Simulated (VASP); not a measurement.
# NaTe (Immm) in VASP: notebook

Runs on NaTe. Level: PBE. Tasks: single point, relaxation of cell and atoms.

Program: VASP 6.6.1. These are calculated values, not measurements. Logs are shortened: lines on timing, memory, paths and dates and some standing lists are left out, and cuts for length are marked.

### Step 1. The cell of the first run

It takes space group Immm (No. 71, orthorhombic). The conventional cell has a = 3.144 Å, b = 5.752 Å, c = 6.484 Å, α = 90.00°, β = 90.00°, γ = 90.00°. Na (site symmetry mmm) has 2 Na at 3.14 Å and 6 Te at 3.24 to 3.28 Å within 4.1 Å. Te (site symmetry mmm) has 2 Te at 3.14 Å and 6 Na at 3.24 to 3.28 Å within 4.1 Å.

The cell was generated, and may not be a known phase.

### Step 2. Single point, PBE

Input file INCAR:

```
SYSTEM = NaTe
PREC = Accurate
ENCUT = 520
EDIFF = 1E-6
ISMEAR = 0
SIGMA = 0.02
LREAL = .False.
LASPH = .True.
NELM = 100
ALGO = Normal
ISIF = 2
LWAVE = .False.
LCHARG = .True.
GGA = PE
LELF = .True.
LVHAR = .True.
NBANDS = 14
```

Input file KPOINTS:

```
Automatic mesh
0
Gamma
  10 10 10
  0 0 0
```

Input file POSCAR:

```
NaTe
1.0
   -1.5720356524      2.8760359086      3.2420108691
    1.5720356524     -2.8760359086      3.2420108691
    1.5720356524      2.8760359086     -3.2420108691
Na Te
1 1
Direct
    0.5000000000      0.5000000000      0.0000000000
    0.0000000000      0.0000000000      0.0000000000
```

Potentials or basis: VASP PAW PBE potentials, release 64 (Na_pv, Te).

The run is started by

```sh
$ cat potpaw_PBE.64/Na_pv/POTCAR potpaw_PBE.64/Te/POTCAR > POTCAR
$ mpirun -np 1 vasp_std > vasp.out
```

OUTCAR:

```text
SYSTEM = NaTe
   PREC = Accurate
   ENCUT = 520
   EDIFF = 1E-6
   ISMEAR = 0
   LREAL = .False.
   LASPH = .True.
   NELM = 100
   ISIF = 2
   GGA = PE

 ion  position               nearest neighbor table
   1  0.500  0.500  0.000-
   2  0.000  0.000  0.000-

  LATTYP: Found a body centered orthorhombic cell.
 ALAT       =     3.1440713048
 B/A-ratio  =     1.8294978897
 C/A-ratio  =     2.0623011089

  Lattice vectors:

 A1 = (  -1.5720356524,   2.8760359086,   3.2420108691)
 A2 = (   1.5720356524,  -2.8760359086,   3.2420108691)
 A3 = (   1.5720356524,   2.8760359086,  -3.2420108691)

Analysis of symmetry for initial positions (statically):
=====================================================================
 Subroutine PRICEL returns:
 Original cell was already a primitive cell.

 Routine SETGRP: Setting up the symmetry group for a
 body centered orthorhombic supercell.

 Subroutine GETGRP returns: Found  8 space group operations
 (whereof  8 operations were pure point group operations)
 out of a pool of  8 trial point group operations.

The static configuration has the point symmetry D_2h.

Analysis of symmetry for dynamics (positions and initial velocities):
=====================================================================
 Subroutine PRICEL returns:
 Original cell was already a primitive cell.

 Routine SETGRP: Setting up the symmetry group for a
 body centered orthorhombic supercell.

 Subroutine GETGRP returns: Found  8 space group operations
 (whereof  8 operations were pure point group operations)
 out of a pool of  8 trial point group operations.

The dynamic configuration has the point symmetry D_2h.

 Subroutine INISYM returns: Found  8 space group operations
 (whereof  8 operations are pure point group operations),
 and found     1 'primitive' translations

----------------------------------------------------------------------------------------

                                     Primitive cell

  volume of cell :      58.6315

  direct lattice vectors                    reciprocal lattice vectors
    -1.572035652  2.876035909  3.242010869     0.000000000  0.173850402  0.154225269
     1.572035652 -2.876035909  3.242010869     0.318058944  0.000000000  0.154225269
     1.572035652  2.876035909 -3.242010869     0.318058944  0.173850402  0.000000000

  length of vectors
     4.610153264  4.610153264  4.610153264     0.232399217  0.353478324  0.362471315

  position of ions in fractional coordinates (direct lattice)
     0.500000000  0.500000000  0.000000000
     0.000000000  0.000000000  0.000000000

  ion indices of the primitive-cell ions
   primitive index   ion index
                 1           1
                 2           2

----------------------------------------------------------------------------------------

 KPOINTS: Automatic mesh

Automatic generation of k-mesh.
 Grid dimensions read from file:
 generate k-points for:   10   10   10

 Generating k-lattice:

  Cartesian coordinates                     Fractional coordinates (reciprocal lattice)
     0.000000000  0.017385040  0.015422527     0.100000000 -0.000000000  0.000000000
     0.031805894  0.000000000  0.015422527    -0.000000000  0.100000000  0.000000000
     0.031805894  0.017385040  0.000000000     0.000000000  0.000000000  0.100000000

  Length of vectors
     0.023239922  0.035347832  0.036247132

  Shift w.r.t. Gamma in fractional coordinates (k-lattice)
     0.000000000  0.000000000  0.000000000

 Subroutine IBZKPT returns following result:
 ===========================================

 Found    171 irreducible k-points:

 Following reciprocal coordinates:
            Coordinates               Weight
  0.000000  0.000000  0.000000      1.000000
  0.100000  0.000000  0.000000      4.000000
  0.200000  0.000000  0.000000      4.000000
  0.300000  0.000000  0.000000      4.000000
  0.400000  0.000000  0.000000      4.000000
  0.500000  0.000000 -0.000000      2.000000
[... 16 lines left out ...]
 -0.400000  0.200000 -0.000000      8.000000
 -0.300000  0.200000 -0.000000      8.000000
 [... further k-points ...]
   k-points           NKPTS =    171   k-points in BZ     NKDIM =    171   number of bands    NBANDS=     14
   number of dos      NEDOS =    301   number of ions     NIONS =      2
   total plane-waves  NPLWV =  46656
   dimension x,y,z NGX =    36 NGY =   36 NGZ =   36
   dimension x,y,z NGXF=    72 NGYF=   72 NGZF=   72
   ions per type =               1   1
   NGX,Y,Z   is equivalent  to a cutoff of  12.98, 12.98, 12.98 a.u.
   NGXF,Y,Z  is equivalent  to a cutoff of  25.96, 25.96, 25.96 a.u.
 SYSTEM =  NaTe
   PREC   = accura    normal or accurate (medium, high low for compatibility)
   ISTART =      0    job   : 0-new  1-cont  2-samecut
   ICHARG =      2    charge: 1-file 2-atom 10-const
   ISPIN  =      1    spin polarized calculation?
   LNONCOLLINEAR =      F non collinear calculations
   LSORBIT =      F    spin-orbit coupling
   LASPH  =      T    aspherical Exc in radial PAW
   ENCUT  =  520.0 eV  38.22 Ry    6.18 a.u.   8.57  8.57  8.57*2*pi/ulx,y,z
   NELM   =    100;   NELMIN=  2; NELMDL= -5     # of ELM steps
   EDIFF  = 0.1E-05   stopping-criterion for ELM
   LREAL  =      F    real-space projection
   EDIFFG = 0.1E-04   stopping-criterion for IOM
   NSW    =      0    number of steps for IOM
   IBRION =     -1    ionic relax: 0-MD 1-quasi-New 2-CG
   NFREE  =      0    steps in history (QN), initial steepest desc. (CG)
   ISIF   =      2    stress and relaxation
   ISYM   =      2    0-nonsym 1-usesym 2-fastsym
   POTIM  = 0.5000    time-step for ionic-motion
   TEBEG  =    0.0;   TEEND  =   0.0 temperature during run
   PSTRESS=    0.0 pullay stress
   NELECT =      13.0000    total number of electrons
   NUPDOWN=      -1.0000    fix difference up-down
   EMIN   =  10.00;   EMAX   =-10.00  energy-range for DOS
   EFERMI =   0.00;   METHOD = LEGACY
   ISMEAR =     0;   SIGMA  =   0.02  broadening in eV -4-tet -1-fermi 0-gaus
   EFERMI_NEDOS =   21; number of points for ismear=-14 and -15
   IALGO  =     38    algorithm
   IMIX   =      4    mixing-type and parameters
     AMIX     =   0.40;   BMIX     =  1.00
     AMIX_MAG =   1.60;   BMIX_MAG =  1.00
  volume/ion in A,a.u.               =      29.32       197.83
  Fermi-wavevector in a.u.,A,eV,Ry     =   0.990860  1.872454 13.358244  0.981803
  Thomas-Fermi vector in A             =   2.122560
   LORBIT       =      0    0 simple, 1 ext, 2 COOP (PROOUT), +10 PAW based schemes
   GGA     = PE    functional components
   LHFCALC =     F    Hartree Fock is set to
   AEXX    =    0.0000 exact exchange contribution
   IVDW    =     0    specifies the selected vdW correction
   LEPSILON=     F    determine dielectric tensor
   LRPA    =     F    only Hartree local field effects (RPA)
 non-spin polarized calculation
 Gauss-broadening in eV      SIGMA  =   0.02
  energy-cutoff  :      520.00
  volume of cell :       58.63
 maximum number of plane-waves:      1596
 NGX is ok and might be reduce to    36
   NGX = 17   NGY = 17   NGZ = 17

 number of electron      13.0000002 magnetization

 Free energy of the ion-electron system (eV)
  ---------------------------------------------------
  ext. energy  EPLUGINS =         0.00000000
  ---------------------------------------------------
  free energy    TOTEN  =        -5.66653099 eV

  energy without entropy =       -5.66633738  energy(sigma->0) =       -5.66643418

 E-fermi :   3.1534     XC(G=0):  -8.3849

 val. band max:        3.1505472145   @ k =  -0.2000   0.3000   0.1000
 cond. band min:       3.1565889113   @ k =  -0.4000   0.5000   0.3000
 fundamental gap:      0.0060416968
 Fermi energy:         3.1533882846

 k-point     1 :       0.0000    0.0000    0.0000
  band No.  band energies     occupation
      1     -20.6400      2.00000
      2     -20.6226      2.00000
      3     -20.6094      2.00000
      4      -8.1498      2.00000
      5       1.7245      2.00000
      6       2.1502      2.00000
      7       4.9302      0.00000
      8       7.0407      0.00000
      9       7.3671      0.00000
     10      11.7222      0.00000
     11      11.8563      0.00000
     12      12.8157      0.00000
     13      14.5890      0.00000
     14      15.8434      0.00000

 k-point     2 :       0.1000    0.0000    0.0000
  band No.  band energies     occupation
      1     -20.6400      2.00000
      2     -20.6228      2.00000
      3     -20.6096      2.00000
      4      -8.1245      2.00000
      5       1.4720      2.00000
      6       2.0441      2.00000
      7       5.2883      0.00000
      8       7.0204      0.00000
      9       7.6177      0.00000
     10      10.8062      0.00000
     11      12.6396      0.00000
     12      12.8925      0.00000
     13      14.0077      0.00000
     14      16.0113      0.00000

 k-point     3 :       0.2000    0.0000    0.0000
  band No.  band energies     occupation
      1     -20.6401      2.00000
      2     -20.6234      2.00000
      3     -20.6100      2.00000
      4      -8.0563      2.00000
      5       0.8044      2.00000
      6       2.0328      2.00000
      7       5.9217      0.00000
      8       6.9683      0.00000
      9       8.3071      0.00000
     10      10.1277      0.00000
     11      12.3408      0.00000
     12      12.5996      0.00000
     13      14.6605      0.00000
     14      15.9631      0.00000
[... 324 lines left out ...]
 k-point    23 :      -0.4000    0.2000   -0.0000
  band No.  band energies     occupation
      1     -20.6738      2.00000
      2     -20.6200      2.00000
      3     -20.6070      2.00000
      4      -7.4199      2.00000
      5       0.6742      2.00000
      6       2.1892      2.00000
      7       3.4675      0.00000
      8       7.4978      0.00000
      9       9.4708      0.00000
     10      10.2659      0.00000
     11      11.0813      0.00000
     12      12.2390      0.00000
     13      12.9305      0.00000
     14      15.4042      0.00000

 k-point    24 :      -0.3000    0.2000   -0.0000
  band No.  band energies     occupation
      1     -20.6738      2.00000
      2     -20.6194      2.00000
      3     -20.6066      2.00000
      4      -7.5012      2.00000
      5       1.2328      2.00000
      6       2.1744      2.00000
      7       3.5420      0.00000
      8       6.9844      0.00000
      9       8.8756      0.00000
     10      10.8103      0.00000
     11      11.4145      0.00000
     12      11.9467      0.00000
     13      12.5285      0.00000
     14      14.0784      0.00000

 [... further k-points ...]

------------------------ aborting loop because EDIFF is reached ----------------------------------------

  FORCE on cell =-STRESS in cart. coord.  units (eV):
  Direction    XX          YY          ZZ          XY          YZ          ZX
  --------------------------------------------------------------------------------------
  -------------------------------------------------------------------------------------
  Total       -0.0106463      0.0098206      0.0172646      0.0000000      0.0000000      0.0000000
  in kB       -0.2909218      0.2683590      0.4717772      0.0000000      0.0000000      0.0000000
  external PRESSURE =       0.1497381 kB  Pullay stress =       0.0000000 kB

 VOLUME and BASIS-vectors are now :
 -----------------------------------------------------------------------------
  energy-cutoff  :      520.00
  volume of cell :       58.63
      direct lattice vectors                 reciprocal lattice vectors
    -1.572035652  2.876035909  3.242010869     0.000000000  0.173850402  0.154225269
     1.572035652 -2.876035909  3.242010869     0.318058944  0.000000000  0.154225269
     1.572035652  2.876035909 -3.242010869     0.318058944  0.173850402  0.000000000

 POSITION                                       TOTAL-FORCE (eV/Angst)
 -----------------------------------------------------------------------------------
      0.00000      0.00000      3.24201        -0.000000      0.000000     -0.000000
      0.00000      0.00000      0.00000         0.000000      0.000000      0.000000
 -----------------------------------------------------------------------------------
    total drift:                                0.000000     -0.000000      0.000000

  FREE ENERGIE OF THE ION-ELECTRON SYSTEM (eV)
  ---------------------------------------------------
  free  energy   TOTEN  =        -5.6665309873 eV

  energy  without entropy=       -5.6663373812  energy(sigma->0) =       -5.66643418
```

It took 2.6 min on 1 thread of Intel Xeon 6975P-C (Granite Rapids), shared host; peak memory 0.29 GiB.

Results:

```
Free energy            : -5.6665 eV
Pressure               : 0.0 GPa
Band gap on the k mesh : zero (an odd number of electrons rules out a gap without spin polarisation)
```

Levels at points of the mesh, in eV from the Fermi level:
| k point | band 2 | band 3 | band 4 | band 5 | band 6 | band 7 | band 8 | band 9 | band 10 | band 11 |
| --- | --- | --- | --- | --- | --- | --- | --- | --- | --- | --- |
| (0.00, 0.00, 0.00) | -23.78 | -23.76 | -11.30 | -1.43 | -1.00 | 1.78 | 3.89 | 4.21 | 8.57 | 8.70 |
| (0.50, 0.00, 0.00) | -23.78 | -23.76 | -11.02 | -3.61 | -1.02 | 3.69 | 3.87 | 5.78 | 6.30 | 9.07 |
| (0.00, 0.50, 0.00) | -23.76 | -23.75 | -8.94 | -4.15 | -0.35 | -0.24 | 3.56 | 4.74 | 7.16 | 8.19 |
| (0.50, 0.50, 0.00) | -23.77 | -23.75 | -8.94 | -4.09 | -0.57 | -0.20 | 3.79 | 4.34 | 7.07 | 8.50 |
| (0.50, 0.50, 0.50) | -23.78 | -23.77 | -10.82 | -3.02 | -2.82 | 1.66 | 3.50 | 8.27 | 9.48 | 10.62 |

Caveat: spin-orbit coupling is left out, which moves the levels of the heavy elements; an odd number of electrons without spin polarisation forces a metal; a magnetic or distorted state may lie lower.

(Part 1 of 3 ends here.)
